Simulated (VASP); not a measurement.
Input:

```
CELL_PARAMETERS angstrom
      4.75466     0.00000     0.00000
      0.00000     4.75466     0.00000
      0.00000     0.00000    35.31673
ATOMIC_POSITIONS crystal
  Sr 0.00000 0.50000 0.26493
  Sr 0.50000 0.00000 0.35597
  Sr 0.00000 0.50000 0.45275
  Sr 0.50000 0.00000 0.54725
  Sr 0.00000 0.50000 0.64403
  Sr 0.50000 0.00000 0.73507
  Te 0.00000 0.50000 0.35777
  Te 0.50000 0.00000 0.26004
  Te 0.00000 0.50000 0.54810
  Te 0.50000 0.00000 0.45190
  Te 0.00000 0.50000 0.73996
  Te 0.50000 0.00000 0.64223
```

All values below come from PBE GGA, VASP's PBE PAW potentials (set 64) (plane waves; VASP 6.6.1). Settings: PREC = Normal, 400 eV cut-off, 4×4×1 Γ-centred mesh, Gaussian smearing of 0.050 eV, potentials Sr_sv Te.

Unless said otherwise, spin-orbit coupling is left out, though it shifts the bands of the heavy elements here.

Q: What does the run give for the energy per atom (σ→0), band gap (on the k-mesh) with the smallest direct gap where there is one?

A: 
```json
{
  "band gap (on the k-mesh)": "1.84 eV",
  "smallest direct gap (on the k-mesh)": "1.84 eV",
  "energy per atom (σ→0)": "-4.066 eV/atom"
}
```

The absolute energy has meaning only against runs of the same code, potentials and settings.

The cell is a thin slab with vacuum, built from SrTe (rock salt): (100) face.
